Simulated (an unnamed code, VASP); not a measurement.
# One calculation of BAsCl2, two programs

```xyz
4
Lattice="3.3150 0.0000 0.0000 -1.6575 2.8709 0.0000 0.0000 0.0000 32.0000" Properties=species:S:1:pos:R:3 pbc="T T T"
B     0.0000    1.9139   16.3383
As    1.6575    0.9570   15.6617
Cl    0.0000    1.9139   18.1983
Cl    1.6575    0.9570   13.4517
```

The cell was built by a generator and needn't be a form met in nature.

Alike in both runs: task single point; functional PBE; dispersion D3(BJ); k mesh 6 × 6 × 1; occupations gaussian, width 0.1 eV; no spin polarisation.

|  | VASP | unnamed code |
| --- | --- | --- |
| version | VASP 6.6.1 | unnamed code |
| potentials or method | VASP PAW PBE potentials, release 64 (B, As, Cl) | scalar-relativistic, plane waves, PAW |
| plane-wave cutoff (eV) | 520 | 420 |
| valence electrons in the cell | 22 | 32 |

|  | VASP | unnamed code | unnamed code less VASP |
| --- | --- | --- | --- |
| gap on the k mesh at the Fermi level (eV) | 1.18 | 1.16 | -0.013 |
| least direct gap on the mesh (eV) | 1.18 | 1.16 | -0.013 |
| rms of the force components (eV/Å) | 0.438 | 0.417 | -0.0211 |

Atom by atom the forces differ by 0.029 eV/Å (rms over components). The two sets of potentials don't hold the same shells in valence. The unnamed code warned: «slab_cell_height_set».
